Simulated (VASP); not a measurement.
Method: r2SCAN meta-GGA, VASP's PBE PAW potentials (set 64) (plane waves; VASP). Each cell was relaxed at this level, without spin-orbit coupling.

Task: Which of these comes out without a gap?
(A) KI, Fm-3m (225)
(B) Zn, P6_3/mmc (194)
(C) RuSi, P2_13 (198)
(D) ZrS2, P-3m1 (164)

Result: B, Zn, P6_3/mmc (194). The others have gaps of 1.34 eV (ZrS2, P-3m1 (164)), 0.31 eV (RuSi, P2_13 (198)), 4.57 eV (KI, Fm-3m (225)).
